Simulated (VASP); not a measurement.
OSZICAR of a VASP run on Cs$_{2}$O$_{2}$ (space group Immm):

### OSZICAR
```
       N       E                     dE             d eps       ncg     rms          rms(c)
DAV:   1     0.217119810564E+03    0.21712E+03   -0.13690E+04  1748   0.134E+03
DAV:   2    -0.289899702791E+01   -0.22002E+03   -0.21395E+03  2507   0.257E+02
DAV:   3    -0.192610711818E+02   -0.16362E+02   -0.16309E+02  2151   0.839E+01
DAV:   4    -0.194430179831E+02   -0.18195E+00   -0.18176E+00  2439   0.926E+00
DAV:   5    -0.194441225466E+02   -0.11046E-02   -0.11044E-02  2292   0.711E-01    0.102E+01
DAV:   6    -0.158751316955E+02    0.35690E+01   -0.10865E+01  2508   0.273E+01    0.371E+00
DAV:   7    -0.157518324309E+02    0.12330E+00   -0.18451E+00  2112   0.779E+00    0.255E+00
DAV:   8    -0.157174651930E+02    0.34367E-01   -0.85289E-01  2024   0.602E+00    0.150E+00
DAV:   9    -0.156713463658E+02    0.46119E-01   -0.54082E-01  2200   0.395E+00    0.629E-01
DAV:  10    -0.156719532112E+02   -0.60685E-03   -0.11373E-01  2028   0.183E+00    0.331E-01
DAV:  11    -0.156708124169E+02    0.11408E-02   -0.18230E-02  2006   0.797E-01    0.480E-02
DAV:  12    -0.156710954783E+02   -0.28306E-03   -0.20228E-03  2215   0.234E-01    0.446E-02
DAV:  13    -0.156710942802E+02    0.11981E-05   -0.41231E-04  1964   0.106E-01    0.100E-02
DAV:  14    -0.156711032054E+02   -0.89252E-05   -0.31870E-05  1995   0.364E-02    0.324E-03
DAV:  15    -0.156711058246E+02   -0.26192E-05   -0.65597E-06  1850   0.157E-02    0.177E-03
DAV:  16    -0.156711058093E+02    0.15238E-07   -0.47516E-07  2035   0.371E-03
   1 F= -.15671106E+02 E0= -.15671106E+02  d E =-.349983E-15
```

Question: Which electronic solver shows in the log?

Answer: It is blocked Davidson (ALGO = Normal, or the opening steps of other solvers). The INCAR had ALGO = Normal.

Question: Can the final energy be trusted as converged?

Answer: The calculation finished and met its thresholds. It stopped with EDIFF = 1E-6, NELM = 100 (PBE GGA, plane waves, VASP's PBE PAW potentials (set 64)).

The structure comes from a computed database's Cs2O2 entry (Immm); how it stands against other phases isn't given here. It was relaxed first.
